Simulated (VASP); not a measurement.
```xyz
2
Lattice="3.8415 0.0000 0.0000 0.0000 3.8415 0.0000 0.0000 0.0000 3.8415" Properties=species:S:1:pos:R:3 pbc="T T T"
Ce     0.0000     0.0000     0.0000
Hg     1.9208     1.9208     1.9208
```

Level of theory: PBE GGA, VASP's PBE PAW potentials (set 64) (plane waves; VASP). Settings: 400 eV cut-off, 9×9×9 Monkhorst-Pack mesh, first-order Methfessel-Paxton smearing of 0.10 eV, potentials Ce Hg.

The run has a spin-polarised start.

Problem. Predict the cell moment, energy per atom (σ→0).

Solution. 
```json
{
  "cell_moment": "1.36 μB",
  "energy per atom (σ→0)": "-3343 meV/atom"
}
```

Problem. Give the moment on each site (PAW-sphere projection).

Solution. 
```json
[
 {"site": "Ce1", "moment (μB)": "1.03"},
 {"site": "Hg2", "moment (μB)": "0.02"}
]
```

Only differences to runs with the same potentials and settings are physical.

The structure comes from a computed database's CeHg entry (Pm-3m); how it stands against other phases isn't given here. The cell was not relaxed at this level. The run is one of a series of settings (KPOINTS 9×9×9 Monkhorst-Pack mesh against the base run), some of them coarse on purpose.
